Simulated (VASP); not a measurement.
Set up this calculation in VASP 6.6.1, as the native input.

| Quantity | Value |
| --- | --- |
| Task | single point |
| Functional | r2SCAN |
| Potentials or basis | VASP PAW PBE potentials, release 64 (Sc_sv, Ga_d) |
| Cutoff | 520 eV |
| k mesh | 8 × 8 × 8 |
| Occupations | gaussian, width 0.05 eV |
| Spin | no spin polarisation |
| Dipole correction | no |
| Further INCAR settings | ALGO = Normal; EDIFF = 1e-06; NBANDS = 33 |

ScGa3:

```
CELL_PARAMETERS angstrom
4.09500 0.00000 0.00000
0.00000 4.09500 0.00000
0.00000 0.00000 4.09500
ATOMIC_POSITIONS crystal
Sc 0.00000 0.00000 0.00000
Ga 0.00000 0.50000 0.50000
Ga 0.50000 0.50000 0.00000
Ga 0.50000 0.00000 0.50000
```

These files were run (other wordings do the same):

POSCAR

```
ScGa3
1.0
    4.0950008473      0.0000000000      0.0000000000
    0.0000000000      4.0950008473      0.0000000000
    0.0000000000      0.0000000000      4.0950008473
Sc Ga
1 3
Direct
    0.0000000000      0.0000000000      0.0000000000
    0.0000000000      0.5000000000      0.5000000000
    0.5000000000      0.5000000000      0.0000000000
    0.5000000000      0.0000000000      0.5000000000
```

INCAR.step1

```
PREC = Accurate
ENCUT = 520
ISMEAR = 0
SIGMA = 0.05
LREAL = False
LASPH = True
NELM = 60
NBANDS = 33
GGA = PE
ALGO = Normal
EDIFF = 1E-4
LWAVE = True
LCHARG = False
```

INCAR.step2

```
PREC = Accurate
ENCUT = 520
EDIFF = 1E-6
ISMEAR = 0
SIGMA = 0.05
LREAL = False
LASPH = True
NELM = 60
ALGO = Normal
ISIF = 2
LWAVE = False
LCHARG = False
METAGGA = R2SCAN
LMIXTAU = True
NBANDS = 33
ISTART = 1
```

KPOINTS

```
Automatic mesh
0
Gamma
  8 8 8
```

Potentials or basis: VASP PAW PBE potentials, release 64 (Sc_sv, Ga_d).

Launch:

```console
$ cat potpaw_PBE.64/Sc_sv/POTCAR potpaw_PBE.64/Ga_d/POTCAR > POTCAR
$ cp INCAR.step1 INCAR
$ mpirun -np 1 vasp_std > vasp.out
$ cp INCAR.step2 INCAR
$ mpirun -np 1 vasp_std > vasp.out
```

Results of the run:

```yaml
Pressure: -0.6 GPa
Band_gap_on_the_k_mesh: zero (bands 25 and 26 overlap by 3.70 eV)
```

Caveat: the PAW data sets were made with another functional, which shifts forces and pressure a little.

Wall time 3.8 min on 1 thread of Intel(R) Xeon(R) Platinum 8259CL CPU @ 2.50GHz (Skylake/Cascade Lake), on a shared host, peak memory 0.21 GiB.
